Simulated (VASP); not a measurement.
Crystal: YSi3O6.

```
Si Y O
1.0
     3.85520    2.70503    0.00000
     3.85520   -2.70503    0.00000
     1.89869    0.00000   -6.79118
Si Y O
3 1 6
Direct
  0.70900 0.29100 0.50000
  0.30800 0.19600 0.30600
  0.80400 0.69200 0.69400
  0.00000 0.00000 0.00000
  0.39500 0.31300 0.45100
  0.68700 0.60500 0.54900
  0.49800 0.08600 0.12400
  0.91400 0.50200 0.87600
  0.79300 0.02300 0.68400
  0.97700 0.20700 0.31600
```

The cell was built by a generator and needn't be a form met in nature.

Base run:

```yaml
Program: VASP 6.6.1
Functional: PBE
Potentials_or_basis: VASP PAW PBE potentials, release 64 (Si, Y_sv, O)
Cutoff: 520 eV
k_mesh: 4 × 4 × 3
Occupations: fermi-dirac, width 0.0424 eV
Spin: no spin polarisation
```

Its results: band gap on the k mesh none (metal or under the smearing width); pressure 32.6 GPa; largest force 7.180 eV/Å.

Question: The run is repeated on the same cell with these changes: functional from PBE to revPBE; further incar settings from ALGO = Fast; EDIFF = 1e-06; NBANDS = 40 to ALGO = Normal; EDIFF = 1e-06; NBANDS = 40. What comes out?

Answer: Band gap on the k mesh none (metal or under the smearing width); pressure 34.7 GPa; largest force 7.292 eV/Å.

Caveats: the pressure on the cell as given is tens of GPa; an odd number of electrons without spin polarisation forces a metal; a magnetic or distorted state may lie lower; the PAW data sets were made with another functional, which shifts forces and pressure a little (some runs).

Not every run made on this cell is shown here.

Wall times with 10 atoms in the input: revPBE single point, 1.9 min; PBE single point, 3.1 min. They ran on one MPI rank of Intel Xeon Platinum 8488C (Sapphire Rapids). Launch command: `mpirun -np 1 vasp_std > vasp.out`. Each time covers all that its run computed. The hosts were shared with other jobs, which can slow a run.
